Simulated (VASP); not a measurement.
Computed with PBE GGA with D3 dispersion (Becke-Johnson damping), VASP's PBE PAW potentials (set 64) (plane waves; VASP).

A VASP calculation is set up with these files.

**INCAR**
```
# general
SYSTEM =SnS2
PREC   =Normal
ENCUT  =400   # plane-wave cut-off (eV)
LREAL  =.FALSE.   # projection in real space or not
LASPH  =.TRUE.   # aspherical one-centre terms

# electronic loop
EDIFF  =1E-5
NELM   =100   # most electronic steps
NELMIN =4
ALGO   =Fast   # Davidson, then RMM-DIIS
LMAXMIX=4   # l cut-off of mixed one-centre charges

# smearing
ISMEAR =0   # Gaussian
SIGMA  =0.05

# functional
GGA    =PE   # PBE
IVDW   =12

# ions
IBRION =2
NSW    =20   # most ionic steps
ISIF   =2
EDIFFG =-0.03

# output
LWAVE  =.FALSE.
LCHARG =.FALSE.
```

**KPOINTS**
```
Automatic
0
gamma
 9 9 5
```

File POSCAR:
```
SnS2
1
    3.6652241769     0.0000000000     0.0000000000
   -1.8326120885     3.1741775274    -0.0000000000
    0.0000000000     0.0000000000     5.8019504735
Sn S
1 2
Direct
  0.0000000000   0.0000000000   0.0000000000
  0.3333330000   0.6666670000   0.2500000000
  0.6666670000   0.3333330000   0.7500000000
```

POTCAR, in this order: Sn_d S (PBE.64 set). Program: vasp_std.

The resulting files:

### OSZICAR
```
       N       E                     dE             d eps       ncg     rms          rms(c)
DAV:   1     0.183139506900E+03    0.18314E+03   -0.11083E+04  1708   0.156E+03
DAV:   2     0.487767024736E+01   -0.17826E+03   -0.17488E+03  1904   0.366E+02
DAV:   3    -0.131526551274E+02   -0.18030E+02   -0.17613E+02  2185   0.114E+02
DAV:   4    -0.136416330883E+02   -0.48898E+00   -0.48843E+00  2094   0.203E+01
DAV:   5    -0.136557052421E+02   -0.14072E-01   -0.14070E-01  2690   0.329E+00    0.883E+00
RMM:   6    -0.131641016227E+02    0.49160E+00   -0.79848E-01  1896   0.707E+00    0.595E+00
RMM:   7    -0.131511290960E+02    0.12973E-01   -0.54961E-01  1806   0.380E+00    0.230E+00
RMM:   8    -0.131425359302E+02    0.85932E-02   -0.66977E-02  1924   0.285E+00    0.182E-01
RMM:   9    -0.131425023075E+02    0.33623E-04   -0.12652E-02  2178   0.105E+00    0.144E-01
RMM:  10    -0.131426353712E+02   -0.13306E-03   -0.27995E-03  2170   0.446E-01    0.116E-01
RMM:  11    -0.131425918371E+02    0.43534E-04   -0.58328E-04  2021   0.183E-01    0.321E-02
RMM:  12    -0.131426069964E+02   -0.15159E-04   -0.10069E-04  1912   0.957E-02    0.240E-02
RMM:  13    -0.131426091697E+02   -0.21733E-05   -0.28330E-05  1367   0.464E-02
   1 F= -.14129504E+02 E0= -.14129504E+02  d E =-.141295E+02
       N       E                     dE             d eps       ncg     rms          rms(c)
DAV:   1    -0.131473826969E+02   -0.47757E-02   -0.55356E-01  1931   0.337E+00    0.253E-01
RMM:   2    -0.131491136506E+02   -0.17310E-02   -0.20871E-02  1890   0.911E-01    0.875E-02
RMM:   3    -0.131495353717E+02   -0.42172E-03   -0.45348E-03  1943   0.437E-01    0.734E-02
RMM:   4    -0.131495515986E+02   -0.16227E-04   -0.60152E-04  1940   0.175E-01    0.569E-02
RMM:   5    -0.131495563842E+02   -0.47857E-05   -0.17101E-04  1673   0.794E-02    0.340E-02
RMM:   6    -0.131495482536E+02    0.81306E-05   -0.40712E-05  1581   0.458E-02
   2 F= -.14136850E+02 E0= -.14136850E+02  d E =-.734607E-02
       N       E                     dE             d eps       ncg     rms          rms(c)
DAV:   1    -0.131497218966E+02   -0.16551E-03   -0.32697E-01  1779   0.260E+00    0.218E-01
RMM:   2    -0.131507921341E+02   -0.10702E-02   -0.12729E-02  1836   0.728E-01    0.755E-02
RMM:   3    -0.131510504114E+02   -0.25828E-03   -0.27683E-03  1900   0.351E-01    0.632E-02
RMM:   4    -0.131510663946E+02   -0.15983E-04   -0.41722E-04  1888   0.144E-01    0.478E-02
RMM:   5    -0.131510672500E+02   -0.85534E-06   -0.12957E-04  1636   0.660E-02    0.322E-02
RMM:   6    -0.131510596351E+02    0.76148E-05   -0.25262E-05  1468   0.386E-02
   3 F= -.14138667E+02 E0= -.14138667E+02  d E =-.916228E-02
```

**OUTCAR**
```
------------------------ aborting loop because EDIFF is reached ----------------------------------------
 Edisp (eV)   -0.98761
  FORCE on cell =-STRESS in cart. coord.  units (eV):
  Direction    XX          YY          ZZ          XY          YZ          ZX
  --------------------------------------------------------------------------------------
  Total       0.02639     0.02639     0.01533    -0.00000     0.00000     0.00000
  in kB       0.62649     0.62649     0.36379    -0.00000     0.00000     0.00000
  external pressure =        0.54 kB  Pullay stress =        0.00 kB
  volume of cell :       67.50
      direct lattice vectors                 reciprocal lattice vectors
     3.665224177  0.000000000  0.000000000     0.272834608  0.157521120  0.000000000
    -1.832612088  3.174177527  0.000000000     0.000000000  0.315042241  0.000000000
     0.000000000  0.000000000  5.801950473     0.000000000  0.000000000  0.172355832
  FREE ENERGIE OF THE ION-ELECTRON SYSTEM (eV)
  ---------------------------------------------------
  free  energy   TOTEN  =       -14.1386666197 eV

  energy  without entropy=      -14.1386666197  energy(sigma->0) =      -14.13866662

 reached required accuracy - stopping structural energy minimisation
```
(Selected blocks of OUTCAR.)

CONTCAR:
```
SnS2
   1.00000000000000
     3.6652241768999998    0.0000000000000000    0.0000000000000000
    -1.8326120884999999    3.1741775273999999    0.0000000000000000
     0.0000000000000000    0.0000000000000000    5.8019504734999998
  Sn              S
     1     2
Direct
     0.0000000000000000    0.0000000000000000    0.0000000000000000
     0.3333330000000032    0.6666669999999968    0.2547905761673454
     0.6666669999999968    0.3333330000000032    0.7452094238326546
```

The compound is SnS2 in the 1T layered structure. This run relaxes the ions in a fixed cell. Symmetry was kept, so distortions that lower it aren't found.
